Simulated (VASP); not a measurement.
# From an unnamed-code input to VASP: MgGeAs₂ (strained II-IV-V2 ordering on zincblende lattice)

Unnamed-code input

```yaml
crystal:
  lattice:
    - [3.8998254263, 0.0, 0.0]
    - [0.0, 3.8998254263, 0.0]
    - [0.0, 0.0, 6.0778999269]
  atoms:
    - { symbol: Mg, position: [0.0, 0.0, 0.0] }
    - { symbol: As, position: [0.0, 0.5, 0.2646288997] }
    - { symbol: Ge, position: [0.5, 0.5, 0.5] }
    - { symbol: As, position: [0.5, 0.0, 0.7353711003] }
kpoints:
  mp_grid: { grid: [6, 6, 4] }
  band_path:
    path:
      - [0.0, 0.0, 0.0]
      - [0.0, 0.5, 0.0]
      - [0.5, 0.5, 0.0]
      - [0.0, 0.0, 0.5]
      - [0.0, 0.5, 0.5]
      - [0.5, 0.5, 0.5]
      - [0.0, 0.5, 0.45]
    npoints: 1
hamiltonian:
  xc: pbe
scf:
  occupations: { method: fermi_dirac, width: 0.02 }
  n_extra_bands: 5
output:
  forces: true
  stress: true
  eigenvalues: true
```

Question: Write VASP inputs for this cell and level of theory.

Answer: 

INCAR

```
PREC = Accurate
EDIFF = 1E-7
LCHARG = .FALSE.
LREAL = .FALSE.
ENCUT = 520
NSW = 0
GGA = PE
NELM = 120
LASPH = .TRUE.
IBRION = -1
SIGMA = 0.02
ISIF = 2
ISMEAR = -1
NBANDS = 21
LWAVE = .FALSE.
```

KPOINTS

```
KPOINTS created by Atomic Simulation Environment
0
Gamma
6 6 4
0 0 0
```

KPOINTS_OPT

```
special points
7
Reciprocal
0.0000000000 0.0000000000 0.0000000000 1
0.0000000000 0.5000000000 0.0000000000 1
0.5000000000 0.5000000000 0.0000000000 1
0.0000000000 0.0000000000 0.5000000000 1
0.0000000000 0.5000000000 0.5000000000 1
0.5000000000 0.5000000000 0.5000000000 1
0.0000000000 0.5000000000 0.4500000000 1
```

POSCAR

```
Mg As Ge
 1.0000000000000000
     3.8998254263000001    0.0000000000000000    0.0000000000000000
     0.0000000000000000    3.8998254263000001    0.0000000000000000
     0.0000000000000000    0.0000000000000000    6.0778999268999998
 Mg  As  Ge
   1   2   1
Cartesian
 -0.0000000000000000  0.0000000000000000  0.0000000000000000
  0.0000000000000000  1.9499127131500000  1.6083879699931238
  1.9499127131500000  0.0000000000000000  4.4695119569068762
  1.9499127131500000  1.9499127131500000  3.0389499634499999
```

VASP ran with the recommended PBE PAW datasets (26 valence electrons in the cell). Other inputs would serve too.

|  | unnamed code | VASP |
| --- | --- | --- |
| gap between bands v and c | -0.09 eV (bands overlap: a metal) | -0.09 eV (bands overlap: a metal) |
| least direct gap | 0.00 eV | 0.00 eV |
| pressure | 6.3 GPa | 6.5 GPa |
| largest force | 0.17 eV/Å | 0.19 eV/Å |

Each program uses its own PAW datasets. VASP's cell holds 26 valence electrons and the unnamed code's 54. The unnamed code's stress includes a Pulay correction; VASP's doesn't.

The PBE single point behind this (4 atoms in its input) took 27 s of wall time on one MPI rank of Intel Xeon 6975P-C. Command: `mpirun -np 1 vasp_std`. The host was shared with other jobs, which can slow a run.
